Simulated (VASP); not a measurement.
Method: PBE GGA, VASP's PBE PAW potentials (set 64) (plane waves; VASP).

Input for VASP

**INCAR**
```
ISIF=3   # ions, shape and volume
LWAVE=.False.
LMAXMIX=4
SYSTEM=TiO2
LASPH=.True.   # aspherical one-centre terms
PSTRESS=100
IBRION=2
LREAL=Auto   # projection in real space or not
SIGMA=0.01   # width (eV)
NSW=50   # most ionic steps
EDIFFG=-0.01
NELM=100   # most electronic steps
EDIFF=1E-6
ENCUT=400   # plane-wave cut-off (eV)
LCHARG=.False.
ALGO=Normal   # blocked Davidson
PREC=Accurate
ISMEAR=0   # Gaussian
GGA=PE   # PBE
```

### KPOINTS
```
Automatic mesh
0
Gamma
3 2 3
0 0 0
```

POSCAR:
```
TiO2
1
    5.0373840000     0.0000000000     0.0000000000
    0.0000000000     8.9946860000     0.0000000000
    0.0000000000     0.0000000000     5.3406570000
Ti O
8 16
Direct
  0.1379100000   0.3710300000   0.4025800000
  0.8620900000   0.6289700000   0.5974200000
  0.3620900000   0.6289700000   0.9025800000
  0.6379100000   0.3710300000   0.0974200000
  0.6379100000   0.1289700000   0.5974200000
  0.3620900000   0.8710300000   0.4025800000
  0.8620900000   0.8710300000   0.0974200000
  0.1379100000   0.1289700000   0.9025800000
  0.4647100000   0.2697100000   0.3899900000
  0.5352900000   0.7302900000   0.6100100000
  0.0352900000   0.7302900000   0.8899900000
  0.9647100000   0.2697100000   0.1100100000
  0.9647100000   0.2302900000   0.6100100000
  0.0352900000   0.7697100000   0.3899900000
  0.5352900000   0.7697100000   0.1100100000
  0.4647100000   0.2302900000   0.8899900000
  0.8166300000   0.0104800000   0.8511900000
  0.1833700000   0.9895200000   0.1488100000
  0.6833700000   0.9895200000   0.3511900000
  0.3166300000   0.0104800000   0.6488100000
  0.3166300000   0.4895200000   0.1488100000
  0.6833700000   0.5104800000   0.8511900000
  0.1833700000   0.5104800000   0.6488100000
  0.8166300000   0.4895200000   0.3511900000
```

POTCAR, in this order: Ti_sv O (PBE.64 set). Program: vasp_std.

At this cut-off the stress carries a Pulay error, which pulls relaxed volumes low.

Task: What does the run give for the energy per atom (σ→0), volume per atom, band gap (on the k-mesh)?

Result: 
* **energy per atom (σ→0)**: -8.926 eV/atom
* **band gap (on the k-mesh)**: 2.33 eV
* **volume per atom**: 10.20 Å³/atom

File OSZICAR (with PSTRESS set, F and E0 on the ionic-step lines include the PV term; the energy per atom above leaves it out):
```
...
  32 F= -.19893908E+03 E0= -.19893908E+03  d E =-.235009E-03
       N       E                     dE             d eps       ncg     rms          rms(c)
DAV:   1    -0.214218335075E+03    0.94391E-03   -0.40756E-02  1856   0.910E-01    0.562E-02
DAV:   2    -0.214218497984E+03   -0.16291E-03   -0.19943E-03  2165   0.180E-01    0.374E-02
DAV:   3    -0.214218486259E+03    0.11725E-04   -0.90239E-05  2629   0.407E-02    0.180E-02
DAV:   4    -0.214218482580E+03    0.36786E-05   -0.13554E-05  2456   0.184E-02    0.479E-03
DAV:   5    -0.214218482879E+03   -0.29827E-06   -0.33034E-06  1616   0.984E-03
  33 F= -.19893913E+03 E0= -.19893913E+03  d E =-.566140E-04
```

The structure comes from a computed database's entry for brookite TiO2 (Pbca), with its cell scaled down: it starts at about 15.6 GPa, so it expands on the way to 10 GPa. This run relaxes it under an external pressure of 10 GPa. Symmetry was kept, so distortions that lower it aren't found. The run is one of a series of settings (EDIFFG = -0.01, IBRION = 2, ISIF = 3, NSW = 50, PSTRESS = 100 against the base run), some of them coarse on purpose.
